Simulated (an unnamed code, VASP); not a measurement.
**Si3H (H-terminated Si(111)) in two plane-wave programs**

One calculation is typed for both programs; each brings its own data sets and cutoff. How far apart do they land? The structure shown is the end of the VASP relaxation below.

Method: plane waves, with VASP 6.6.1 beside it; single point at PBE and band structure at PBE, in the unnamed code.

## (1) The starting structure

The cell holds 8 atoms: 6 Si and 2 H. Its edges and angles: a = 3.867 Å, b = 3.867 Å, c = 26.044 Å, α = 90.0°, β = 90.0°, γ = 60.0°. It derives from Si. As first built, before any earlier steps moved the atoms: 6 layers of Si at this functional's lattice, H on top and H below. Vacuum lies along c.

Structure file:

```xyz
8
Lattice="3.8669 0.0000 0.0000 1.9335 3.3489 0.0000 0.0000 0.0000 26.0440" Properties=species:S:1:pos:R:3
Si    0.0000    0.0000    9.4919
Si    1.9335    1.1163   10.2565
Si    1.9335    1.1163   12.6247
Si    3.8669    2.2326   13.4193
Si    3.8669    2.2326   15.7875
Si    0.0000    0.0000   16.5521
H     0.0000    0.0000    7.9846
H     0.0000    0.0000   18.0594
```

## (2) VASP: relaxation, PBE

This run makes the geometry at which the two programs are then compared.

Lines of VASP's logs that name or quote its potential files are left out.

Contents of INCAR:

```
SYSTEM = Si3H
PREC = Normal
ENCUT = 320
EDIFF = 1E-05
NELM = 120
ISMEAR = 0
SIGMA = 0.03
LREAL = .FALSE.
ALGO = Fast
GGA = PE
NBANDS = 21
LORBIT = 11
LWAVE = .FALSE.
LCHARG = .FALSE.
KPAR = 4
IBRION = 2
NSW = 60
ISIF = 2
EDIFFG = -0.03
POTIM = 0.4
MAXMIX = 40
IDIPOL = 3
LDIPOL = .TRUE.
DIPOL = 0.5 0.5 0.5
```

Contents of POSCAR:

```
Si3H
1.0
    3.8669468306      0.0000000000      0.0000000000
    1.9334734153      3.3488741904      0.0000000000
    0.0000000000      0.0000000000     26.0440349481
Si H
6 2
Direct
    0.0000000000      0.0000000000      0.3636149300
    0.3333333300      0.3333333300      0.3939227200
    0.3333333300      0.3333333300      0.4848461000
    0.6666666700      0.6666666700      0.5151539000
    0.6666666700      0.6666666700      0.6060772800
    0.0000000000      0.0000000000      0.6363850700
    0.0000000000      0.0000000000      0.3071720700
    0.0000000000      0.0000000000      0.6928279300
```

Contents of KPOINTS:

```
Automatic mesh
0
Gamma
9 9 1
0 0 0
```

Potentials, in the order of the species: Si and H (PBE family, release 64).

The run is started by

```sh
$ mpirun -np 4 vasp_std
```

Numbers of over 12 decimals in the logs are rounded to 6 here.

The program printed:

```text
[banner, memory and clock lines left out]
running    4 mpi-ranks, on    1 nodes
 distrk:  each k-point on    1 cores,    4 groups
 distr:  one band on    1 cores,    1 groups

 POSCAR found type information on POSCAR SiH
 POSCAR found :  2 types and       8 ions
 LDA part: xc-table for (Slater+PW92), standard interpolation
 POSCAR, INCAR and KPOINTS ok, starting setup
 FFT: planning ... GRIDC
 FFT: planning ... GRID_SOFT
 FFT: planning ... GRID
 WAVECAR not read
 entering main loop
       N       E                     dE             d eps       ncg     rms          rms(c)
DAV:   1     0.866028009116E+02    0.86603E+02   -0.67660E+03   504   0.614E+02
DAV:   2    -0.322983721013E+02   -0.11890E+03   -0.11642E+03   735   0.141E+02
DAV:   3    -0.400318122599E+02   -0.77334E+01   -0.76665E+01   604   0.376E+01
DAV:   4    -0.402544196729E+02   -0.22261E+00   -0.22239E+00   830   0.795E+00
DAV:   5    -0.402587589333E+02   -0.43393E-02   -0.43392E-02   785   0.950E-01    0.979E+00
RMM:   6    -0.394730878060E+02    0.78567E+00   -0.37356E-01   504   0.247E+00    0.581E+00
RMM:   7    -0.390983087626E+02    0.37478E+00   -0.10271E+00   536   0.427E+00    0.620E-01
RMM:   8    -0.390887478843E+02    0.95609E-02   -0.88273E-02   511   0.139E+00    0.250E-01
RMM:   9    -0.390874383929E+02    0.13095E-02   -0.19281E-02   520   0.680E-01    0.198E-01
RMM:  10    -0.390865578673E+02    0.88053E-03   -0.56153E-03   539   0.370E-01    0.114E-01
RMM:  11    -0.390860495471E+02    0.50832E-03   -0.30321E-03   521   0.222E-01    0.480E-02
RMM:  12    -0.390861732410E+02   -0.12369E-03   -0.65631E-04   541   0.124E-01    0.267E-02
RMM:  13    -0.390869246696E+02   -0.75143E-03   -0.31111E-04   504   0.810E-02    0.196E-02
RMM:  14    -0.390870896458E+02   -0.16498E-03   -0.12193E-04   468   0.476E-02    0.729E-03
RMM:  15    -0.390872988759E+02   -0.20923E-03   -0.24846E-05   395   0.273E-02    0.377E-03
RMM:  16    -0.390873685559E+02   -0.69680E-04   -0.13108E-05   366   0.176E-02    0.198E-03
RMM:  17    -0.390874271503E+02   -0.58594E-04   -0.67227E-06   346   0.115E-02    0.116E-03
RMM:  18    -0.390874430622E+02   -0.15912E-04   -0.19966E-06   321   0.694E-03    0.156E-03
RMM:  19    -0.390874581130E+02   -0.15051E-04   -0.97538E-07   261   0.483E-03    0.500E-04
RMM:  20    -0.390874657519E+02   -0.76389E-05   -0.54657E-07   238   0.421E-03
   1 F= -.39087466E+02 E0= -.39087466E+02  d E =-.390875E+02
[...]
2 F= -.39107808E+02 E0= -.39107808E+02  d E =-.203425E-01
[...]
3 F= -.39113508E+02 E0= -.39113508E+02  d E =-.260420E-01
[...]
4 F= -.39113499E+02 E0= -.39113499E+02  d E =-.260333E-01
 curvature:  -0.37 expect dE=-0.920E-04 dE for cont linesearch -0.106E-04
 ZBRENT: accuracy reached
 trial: gam= 0.02199 g(F)=  0.246E-03 g(S)=  0.000E+00 ort =-0.150E-02 (trialstep = 0.937E+00)
 search vector abs. value=  0.219E-03
 bond charge predicted
       N       E                     dE             d eps       ncg     rms          rms(c)
DAV:   1    -0.391136198096E+02   -0.12130E-03   -0.18801E-03   599   0.211E-01    0.191E-02
RMM:   2    -0.391136086005E+02    0.11209E-04   -0.10175E-04   509   0.586E-02    0.147E-02
RMM:   3    -0.391136284883E+02   -0.19888E-04   -0.25881E-05   388   0.307E-02    0.844E-03
RMM:   4    -0.391136300373E+02   -0.15489E-05   -0.10385E-05   330   0.175E-02
   5 F= -.39113630E+02 E0= -.39113630E+02  d E =-.131000E-03
 trial-energy change:   -0.000131  1 .order   -0.000129   -0.000200   -0.000057
 step:   1.3143(harm=  1.3143)  dis= 0.00195  next Energy=   -39.113639 (dE=-0.140E-03)
 reached required accuracy - stopping structural energy minimisation
```

OUTCAR, selected parts (step 2):

```text
ion  position               nearest neighbor table
   1  0.000  0.000  0.364-   7 1.47   2 2.37   2 2.37   2 2.37
   2  0.333  0.333  0.394-   1 2.37   1 2.37   1 2.37   3 2.37
   3  0.333  0.333  0.485-   2 2.37   4 2.37   4 2.37   4 2.37
   4  0.667  0.667  0.515-   5 2.37   3 2.37   3 2.37   3 2.37
   5  0.667  0.667  0.606-   6 2.37   6 2.37   6 2.37   4 2.37
   6  0.000  0.000  0.636-   8 1.47   5 2.37   5 2.37   5 2.37
   7  0.000  0.000  0.307-   1 1.47
   8  0.000  0.000  0.693-   6 1.47

  LATTYP: Found a hexagonal cell.
 ALAT       =     3.8669468306
 C/A-ratio  =     6.7350382844

 Subroutine GETGRP returns: Found 12 space group operations
 (whereof 12 operations were pure point group operations)

The static configuration has the point symmetry D_3d.

 Found     12 irreducible k-points:

   k-points           NKPTS =     12   k-points in BZ     NKDIM =     12   number of bands    NBANDS=     21

   dimension x,y,z NGX =    18 NGY =   18 NGZ =  120
   dimension x,y,z NGXF=    36 NGYF=   36 NGZF=  240

   ENCUT  =  320.0 eV  23.52 Ry    4.85 a.u.   5.64  5.64 37.99*2*pi/ulx,y,z

   NELECT =      26.0000    total number of electrons

 k-points in reciprocal lattice and weights: Automatic mesh
   0.00000000  0.00000000  0.00000000       0.012
   0.11111111 -0.00000000  0.00000000       0.074
   0.22222222 -0.00000000  0.00000000       0.074
   0.33333333 -0.00000000  0.00000000       0.074
   0.44444444 -0.00000000  0.00000000       0.074
   0.22222222  0.11111111  0.00000000       0.074
   0.33333333  0.11111111  0.00000000       0.148
   0.44444444  0.11111111  0.00000000       0.148
  -0.44444444  0.11111111  0.00000000       0.074
   0.44444444  0.22222222  0.00000000       0.074
  -0.44444444  0.22222222  0.00000000       0.148
  -0.33333333  0.33333333  0.00000000       0.025

 dipolmoment           0.000000      0.000000      0.000000 electrons x Angstroem

 average (electrostatic) potential at core
       1 -89.8480       2 -89.8391       3 -89.9161       4 -89.9161       5 -89.8391
       6 -89.8480       7 -37.3023       8 -37.3023

 E-fermi :  -0.8430

 k-point     1 :       0.0000    0.0000    0.0000
  band No.  band energies     occupation
    ...
      9      -1.8433      2.00000
     10      -1.4542      2.00000
     11      -1.4542      2.00000
     12      -0.9950      2.00000
     13      -0.9950      2.00000
     14       0.7738      0.00000
     15       1.1289      0.00000
     16       1.5839      0.00000
     17       2.1227      0.00000
     18       2.1227      0.00000
    ...

 k-point     2 :       0.1111   -0.0000    0.0000
  band No.  band energies     occupation
    ...
      9      -2.1518      2.00000
     10      -2.0395      2.00000
     11      -1.9082      2.00000
     12      -1.6996      2.00000
     13      -1.1785      2.00000
     14       1.4253      0.00000
     15       1.4888      0.00000
     16       1.8820      0.00000
     17       2.1977      0.00000
     18       2.4372      0.00000
    ...

 k-point     3 :       0.2222   -0.0000    0.0000
  band No.  band energies     occupation
    ...
      9      -3.2124      2.00000
     10      -2.6965      2.00000
     11      -2.2213      2.00000
     12      -2.1928      2.00000
     13      -1.6060      2.00000
     14       0.7890      0.00000
     15       1.2398      0.00000
     16       1.7215      0.00000
     17       2.5121      0.00000
     18       2.9169      0.00000
    ...

  Total       -0.1872524     -0.1872524     -0.6540955     -0.0000000     -0.0000000      0.0000000
  in kB       -0.8895344     -0.8895344     -3.1072518     -0.0000000     -0.0000000      0.0000000
  external PRESSURE =      -1.6287736 kB  Pullay stress =       0.0000000 kB

  energy-cutoff  :      320.00
  volume of cell :      337.27
      direct lattice vectors                 reciprocal lattice vectors
     3.866946831  0.000000000  0.000000000     0.258601952 -0.149303907  0.000000000
     1.933473415  3.348874190  0.000000000     0.000000000  0.298607814  0.000000000
     0.000000000  0.000000000 26.044034948     0.000000000  0.000000000  0.038396508

 POSITION                                       TOTAL-FORCE (eV/Angst)
 -----------------------------------------------------------------------------------
      1.93347      3.34887      9.49191        -0.000000      0.000000     -0.000965
      1.93347      1.11629     10.25651         0.000000      0.000000      0.013028
      1.93347      1.11629     12.62474        -0.000000     -0.000000     -0.000805
      3.86695      2.23258     13.41930         0.000000      0.000000      0.000805
      3.86695      2.23258     15.78752        -0.000000     -0.000000     -0.013028
      1.93347      3.34887     16.55212         0.000000     -0.000000      0.000965
      5.80042      3.34887      7.98464         0.000000     -0.000000      0.028972
      0.00000      0.00000     18.05939        -0.000000     -0.000000     -0.028972
 -----------------------------------------------------------------------------------
    total drift:                               -0.000000      0.000000      0.000000

  FREE ENERGIE OF THE ION-ELECTRON SYSTEM (eV)
  ---------------------------------------------------
  free  energy   TOTEN  =       -39.1136300373 eV

  energy  without entropy=      -39.1136300373  energy(sigma->0) =      -39.11363004

 reached required accuracy - stopping structural energy minimisation

 vacuum level on the upper side and lower side of the slab         3.558         3.558

 total charge
# of ion       s       p       d       tot
------------------------------------------
    1        0.742   0.960   0.000   1.702
    2        0.746   0.947   0.000   1.694
    3        0.749   0.932   0.000   1.681
    4        0.749   0.932   0.000   1.681
    5        0.746   0.947   0.000   1.694
    6        0.742   0.960   0.000   1.702
    7        0.560   0.012   0.000   0.572
    8        0.560   0.012   0.000   0.572
--------------------------------------------------
tot          5.594   5.702   0.000  11.297

[... 3 further parts left out ...]
```

The gap is read on the k-mesh alone, so it is an upper bound where the band edges lie off the mesh. The run keeps the 12 symmetry operations of its start, so it cannot find a distortion of lower symmetry.

## (3) the unnamed code: single point, PBE

The unnamed code runs on its default PAW (the set named soft_2) files.

The same cell, functional, mesh and smearing now go to the unnamed code, which takes its cutoff from its data sets.

Contents of input.yaml:

```yaml
crystal:
  lattice:
    - [3.86694683, 0.0, 0.0]
    - [1.93347342, 3.34887419, 0.0]
    - [0.0, 0.0, 26.04403495]
  atoms:
    - { symbol: Si, position: [0.0, 0.0, 0.36445636] }
    - { symbol: Si, position: [0.33333333, 0.33333333, 0.39381428] }
    - { symbol: Si, position: [0.33333333, 0.33333333, 0.48474592] }
    - { symbol: Si, position: [0.66666667, 0.66666667, 0.51525408] }
    - { symbol: Si, position: [0.66666667, 0.66666667, 0.60618572] }
    - { symbol: Si, position: [0.0, 0.0, 0.63554364] }
    - { symbol: H, position: [0.0, 0.0, 0.30658242] }
    - { symbol: H, position: [0.0, 0.0, 0.69341758] }
hamiltonian:
  xc: pbe
  pseudopotentials: { kind: paw }
kpoints:
  mp_grid: { grid: [9, 9, 1] }
scf:
  occupations: { method: gaussian, width: 0.03 }
  n_extra_bands: 6
efield:
  axis: 3
  dipole_correction: true
  ramp_width: 0.04
output:
  forces: true
  eigenvalues: true
```

The run is started by

```sh
$ dft run input.yaml --threads 4 --pin off --max-ram 9216MiB --backend cpu --events-out ev --progress --plain --runs-dir out
```

The program printed:

```text
scf.n_extra_bands = 6 over 13 filled bands (N_el = 26.0): the run solves 19 bands
Engine: dft, aarch64-unknown-linux-gnu
Pseudopotentials: kind: paw
Pseudopotential: Si, paw, valence charge 4, recommended cutoff 420 eV (normal), Si.paw
Pseudopotential: H, paw, valence charge 1, recommended cutoff 420 eV (normal), H.paw
Functional definition: PBE
  parameter kappa = 0.804
  parameter beta = 0.066725
  exchange = pbe_x(kappa = kappa, mu = beta*pi^2/3)
  correlation = pbe_c(beta = beta)
Crystal: 8 atoms, lattice volume = 337.268 Å³
Basis set: ecut = 420 eV, 6663 PW (Γ), exchange–correlation on 54×54×360 points (8 copies of the dense FFT grid, shifted against one another)
Bands: 19, of which v1, the nominal top of the filled ones, is band 13 counted from 1 (12 counted from 0)
Symmetry: 6 space group operations
k-points: 12 of 81 (time reversal used)
Non-local potential: Si, projectors of the file, l = 0: 2, l = 1: 2, l = 2: 2
Non-local potential: H, projectors of the file, l = 0: 2, l = 1: 1
PAW form: soft (Blöchl's): semilocal exchange-correlation on the pseudo side does not see the compensation charge
PAW one-centre angular grid: Si, 110 points (default); XC on 64 Gauss nodes
PAW one-centre angular grid: H, 110 points (default); XC on 64 Gauss nodes
Initial density: superposition of atomic densities (neutral atoms: chi_scale 0, normalization atom), corrected by the library's trained network
Initial wavefunctions: pseudopotential atomic-orbital guess
Functional: x = pbe(κ = 0.804, μ = 0.219515), c = pbe(β = 0.066725)
SCF iter   1: F=—  HF=-3846.448388 eV  |F-HF|=—  |Δ(HF+E_count)|=         —  Δρ=1.91e-3  dr2=1.21e-1  ethr=1.77e-3  p=0.000 e·Å  D=1.18e-14 V/Å  ΔV_dip=-0.00 eV  dr2_dipole=2.89e-8  V_vac-E_F(+/−)=3.89/3.89 eV  ⟨swp⟩=10.4  Hψ=1820  notcnv=0
efield: sawtooth ramp at fractional position 0.9800 (placed from the atoms, in the widest stretch of the axis that holds none; the zero of the levels goes with the place), width 0.0400; the density the first Hamiltonian is built on has a dipole p = 0.000 e·Å; the dipole correction subtracts the counter field D = 1.18e-14 V/Å, which shifts the + side's vacuum level by -0.00 eV against the − side's; the planar-averaged density in the ramp window peaks in size at 2.1e-6 e/Å³
preconditioner: auto → none  [insulator: Δε(μ)=1.152 eV  Ē_g=7.906 eV  σ=0.030 eV  W_gap=1.00  n_scr=14 (ndim 8)  ℏωp=10.3 eV  f_vac=0.544  D(μ)=0.00/eV (n_scr^D=0)  ε∞_Penn≈2.7]
SCF iter   2: F=—  HF=-3846.499187 eV  |F-HF|=—  |Δ(HF+E_count)|=   5.08e-2  Δρ=3.21e-3  dr2=4.27e-1  ethr=4.64e-4  p=0.000 e·Å  D=8.81e-5 V/Å  ΔV_dip=-0.00 eV  dr2_dipole=7.18e-7  V_vac-E_F(+/−)=4.80/4.80 eV  ⟨swp⟩=3.9  Hψ=526  notcnv=0  defer=21  recentre
SCF iter   3: F=—  HF=-3846.429666 eV  |F-HF|=—  |Δ(HF+E_count)|=   6.95e-2  Δρ=4.45e-4  dr2=6.96e-4  ethr=4.64e-4  p=-0.000 e·Å  D=-3.28e-5 V/Å  ΔV_dip=0.00 eV  dr2_dipole=7.17e-8  V_vac-E_F(+/−)=4.22/4.22 eV  ⟨swp⟩=3.7  Hψ=464  notcnv=0  defer=22
SCF iter   4: F=—  HF=-3846.430475 eV  |F-HF|=—  |Δ(HF+E_count)|=   8.09e-4  Δρ=1.71e-4  dr2=1.78e-4  ethr=2.68e-6  p=0.000 e·Å  D=2.39e-4 V/Å  ΔV_dip=-0.01 eV  dr2_dipole=4.46e-6  V_vac-E_F(+/−)=4.24/4.25 eV  ⟨swp⟩=3.0  Hψ=518  notcnv=0  defer=20
SCF iter   5: F=—  HF=-3846.430562 eV  |F-HF|=—  |Δ(HF+E_count)|=   8.68e-5  Δρ=7.88e-5  dr2=8.73e-5  ethr=6.84e-7  p=-0.001 e·Å  D=-6.52e-4 V/Å  ΔV_dip=0.02 eV  dr2_dipole=3.43e-5  V_vac-E_F(+/−)=4.26/4.24 eV  ⟨swp⟩=2.3  Hψ=315  notcnv=0  defer=20
SCF iter   6: F=—  HF=-3846.430577 eV  |F-HF|=—  |Δ(HF+E_count)|=   1.48e-5  Δρ=6.07e-5  dr2=9.77e-5  ethr=3.36e-7  p=0.001 e·Å  D=7.51e-4 V/Å  ΔV_dip=-0.02 eV  dr2_dipole=4.50e-5  V_vac-E_F(+/−)=4.24/4.26 eV  ⟨swp⟩=2.2  Hψ=272  notcnv=0  defer=19
SCF iter   7: F=—  HF=-3846.430571 eV  |F-HF|=—  |Δ(HF+E_count)|=   5.78e-6  Δρ=8.46e-6  dr2=1.13e-6  ethr=3.36e-7  p=-0.000 e·Å  D=-5.02e-6 V/Å  ΔV_dip=0.00 eV  dr2_dipole=1.67e-9  V_vac-E_F(+/−)=4.25/4.25 eV  ⟨swp⟩=2.0  Hψ=258  notcnv=0  defer=19
SCF iter   8: F=-3846.430571 eV  HF=-3846.430571 eV  |F-HF|=4.99e-9  |Δ(HF+E_count)|=   3.48e-8  Δρ=3.85e-6  dr2=6.91e-8  ethr=3.85e-10  p=-0.000 e·Å  D=-1.15e-5 V/Å  ΔV_dip=0.00 eV  dr2_dipole=3.87e-9  V_vac-E_F(+/−)=4.25/4.25 eV  ⟨swp⟩=11.9  Hψ=1437  notcnv=0
SCF 1 converged in 8 iterations: F = -3846.430571 eV  dr2 = 6.91e-8
  greatest PAW one-centre occupation: 0.631 electrons in one spin orbital (limit 2), on the Si atom at site 3 (counted from 0), in its partial waves of l = 0
SCF converged after 8 iterations
Free energy (F): -3846.430571 eV
Harris-Foulkes:  -3846.430571 eV  (|F-HF|=4.99e-9)
Internal energy: -3846.430571 eV  (E = F + TS)
E sigma→0 (E₀):  -3846.430571 eV
Fermi energy:    -0.262870 eV
Dipole field:    D = 0.000053 V/Å  (p = 0.000099 e·Å, saw-weighted, corrected)
Work function:   Φ+ = 4.2524 eV   Φ− = 4.2538 eV
Levels:          The Fermi level and band energies are counted from a zero that moves with the ramp; work functions are not
--- Per-component energies (eV) ---
  E_band       = -147.529187
  E_kinetic    = 267.029892
  E_local      = -7917.369238  (includes V_loc(G=0)·N_el)
  E_nonlocal   = 158.485362
  E_hartree    = 3831.123781
  E_xc         = -347.647786
  E_vxc        = -301.628988  (∫ρ·V_xc dr)
  E_paw        = -3077.884849  (= ΣΔE_a)
  E_vpaw       = -16.288189  (= ΣTr[D̂ρ^β])
  E_aug_tail   = -0.002389  (compensation charges beyond the density's cutoff)
  E_efield     = 0.000000  (sawtooth field / dipole correction)
  E_vefield    = 0.000000  (∫n·V_field dr)
  E_ewald      = 3239.834656
  E_smearing   = -0.000000  (= −TS)
  E_closure    = -0.000000  (closes the sum)
  Σ components = -3846.430571   (vs F -3846.430571, Δ=0.00e0)
--- Forces (eV/Å), atoms counted from 1 ---
  atom   1  Si     0.00000000     0.00000000    -0.01077607
  atom   2  Si     0.00000000    -0.00000000     0.00842939
  atom   3  Si     0.00000000     0.00000000    -0.00199023
  atom   4  Si     0.00000000     0.00000000     0.00210656
  atom   5  Si    -0.00000000     0.00000000    -0.00859711
  atom   6  Si     0.00000000    -0.00000000     0.01070821
  atom   7  H      0.00000000    -0.00000000     0.03956272
  atom   8  H     -0.00000000     0.00000000    -0.03956056
  max |Σ_I F_I| component: 1.17e-4 eV/Å
--- Band table (eV; the first three rows and the last of 12) ---
  k-point 0: bands = [... 9 lower, -1.2957, -1.2957, -0.8375, -0.8375, 0.9254, 1.2822, 1.7345, 2.2733, ... 2 higher]
  k-point 1: bands = [... 9 lower, -1.8854, -1.7518, -1.5414, -1.0214, 1.5768, 1.6412, 2.0338, 2.3482, ... 2 higher]
  k-point 2: bands = [... 9 lower, -2.5405, -2.0678, -2.0347, -1.4492, 0.9407, 1.3930, 1.8729, 2.6616, ... 2 higher]
  k-point 11: bands = [... 9 lower, -4.3525, -3.7490, -3.0254, -3.0254, 1.6593, 1.7993, 1.7993, 3.7306, ... 2 higher]
```

The job ended after 3 s (4 threads of Arm Neoverse V1, shared host; peak memory 0.54 GiB; 11 s of CPU time).

## (4) Differences

Known differences besides the PAW data sets themselves: the cutoff is 420 eV in the unnamed code and 320 eV in VASP (PREC = Normal); VASP leaves aspherical gradient terms in its spheres out (LASPH is not set), the unnamed code keeps them. Total energies have different zeros and are not compared.

Both answers:

```
              quantity  unnamed  VASP  difference
gap on the k mesh (eV)   1.150  1.155      -0.005
```

At this near-relaxed geometry the largest component of a force difference is 11 meV/Å.

[end of part 1 of 2]

[Lines on the potential files, build, host, timing and source positions are cut from VASP's logs without a mark.]

[Logs are printed without paths, hosts, clocks, repeated set-up lines and the standing remarks that a program may print on its own settings, such as how far it seeks lower states.]

[Hosts, paths, dates, database ids (printed as entryN), source tags and the programs' standing remarks are cut or masked in the printed files.]
